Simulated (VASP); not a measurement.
```yaml
crystal:
  lattice:
    - [-1.61452, 1.66296, 4.05249]
    - [1.61452, -1.66296, 4.05249]
    - [1.61452, 1.66296, -4.05249]
  atoms:
    - { symbol: Si, position: [0.66559, 0.66559, 0.00000] }
    - { symbol: Si, position: [0.33441, 0.33441, 0.00000] }
    - { symbol: W, position: [0.00000, 0.00000, 0.00000] }
```

All values below come from PBE GGA, VASP's PBE PAW potentials (set 64) (plane waves; VASP 6.6.1). Numerical set-up: 480 eV cut-off, 12×12×12 Γ-centred mesh, first-order Methfessel-Paxton smearing of 0.10 eV, potentials Si W_sv.

Unless said otherwise, spin-orbit coupling is left out, though it shifts the bands of the heavy elements here.

### Question
Estimate the energy per atom (σ→0), pressure, largest force, band gap (on the k-mesh) with the smallest direct gap where there is one.

### Answer

The band gap (on the k-mesh) comes out as none (metal, semimetal or under 0.01 eV) and the energy per atom (σ→0) comes out as -8.231 eV/atom. The pressure is -11.61 GPa and the largest force is 0.172 eV/Å.

The compound is WSi2 in the MoSi2 type structure. This cell was strained or had an atom moved on purpose.
